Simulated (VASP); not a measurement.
**VASP 6.6.1 run: ZnSe**

INCAR

```
LASPH = .TRUE.
ISMEAR = -1
ISIF = 2
ENCUT = 520
IBRION = -1
LCHARG = .FALSE.
NSW = 0
LWAVE = .FALSE.
PREC = Accurate
NELM = 52
EDIFF = 1E-7
NBANDS = 16
SIGMA = 0.02
LREAL = .FALSE.
GGA = XX
```

KPOINTS

```
KPOINTS created by Atomic Simulation Environment
0
Gamma
8 8 8
0 0 0
```

POSCAR

```
Zn Se
 1.0000000000000000
     0.0000000000000000    2.8324206844000002    2.7757722707000001
     2.8324206844000002    0.0000000000000000    2.7757722707000001
     2.8324206844000002    2.8324206844000002    0.0000000000000000
 Zn  Se
   1   1
Cartesian
  0.0000000000000000  0.0000000000000000  0.0000000000000000
  1.4162103421999999  1.4162103421999999  1.3878861353499998
```

The recommended PBE PAW datasets give the neutral cell 18 valence electrons.

Command

```
mpirun -np 1 vasp_std
```

Standard output (part)

```
POSCAR found type information on POSCAR ZnSe
 POSCAR found :  2 types and       2 ions
|     EEEEEEE  RRRRRR   RRRRRR   OOOOOOO  RRRRRR      ###     ###     ###     |
|     E        R     R  R     R  O     O  R     R     ###     ###     ###     |
|     E        R     R  R     R  O     O  R     R     ###     ###     ###     |
|     EEEEE    RRRRRR   RRRRRR   O     O  RRRRRR       #       #       #      |
|     E        R    R   R    R   O     O  R    R      ###     ###     ###     |
|     EEEEEEE  R     R  R     R  OOOOOOO  R     R     ###     ###     ###     |
|     Error: One of the selected functionals does not exist.                  |
|       ---->  I REFUSE TO CONTINUE WITH THIS SICK JOB ... BYE!!! <----       |
```

VASP stopped before the first electronic step.

Problem. Find the fault in these files.

Solution. Unknown functional word. VASP stopped before the first electronic step.

The VASP run behind this (2 atoms in its input) lasted 0.8 s of wall time on one MPI rank of Intel Xeon Platinum 8488C. The host was shared with other jobs, which can slow a run.
